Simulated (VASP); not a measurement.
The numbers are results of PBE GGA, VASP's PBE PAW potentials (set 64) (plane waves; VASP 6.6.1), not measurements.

A VASP calculation is set up with these files.

### POSCAR
```
Rh
1
    0.0000000000     1.9115416093     1.8350799449
    1.8350799449     0.0000000000     1.8350799449
    1.8350799449     1.9115416093     0.0000000000
Rh
1
Direct
  0.0000000000   0.0000000000   0.0000000000
```

**INCAR**
```
# general
SYSTEM   =  Rh
PREC     =  Accurate
ENCUT    =  480
LREAL    =  .False.
LASPH    =  .True.   # aspherical one-centre terms

# electronic loop
EDIFF    =  1E-7
NELM     =  100   # most electronic steps
ALGO     =  Normal   # blocked Davidson
LMAXMIX  =  4   # l cut-off of mixed one-centre charges

# smearing
ISMEAR   =  1
SIGMA    =  0.1   # width (eV)

# functional
GGA      =  PE

# ions
ISIF     =  2

# output
LWAVE    =  .False.
LCHARG   =  .False.
```

**KPOINTS**
```
K-points
0
Gamma
16 16 16
```

POTCAR, in this order: Rh_pv (PBE.64 set). Program: vasp_std.

Q: What will the output report for the number of irreducible k-points (NKPTS), number of bands (NBANDS), largest plane-wave count, number of space-group operations, FFT grid (NGX, NGY, NGZ)?

A: 
```json
{
  "number of irreducible k-points (NKPTS)": "349",
  "number of bands (NBANDS)": "11",
  "largest_plane_wave_count": "323",
  "number_of_space_group_operations": "16",
  "FFT grid (NGX, NGY, NGZ)": "20 × 20 × 20"
}
```

The compound is Rh in the fcc structure. This cell was strained or had an atom moved on purpose.
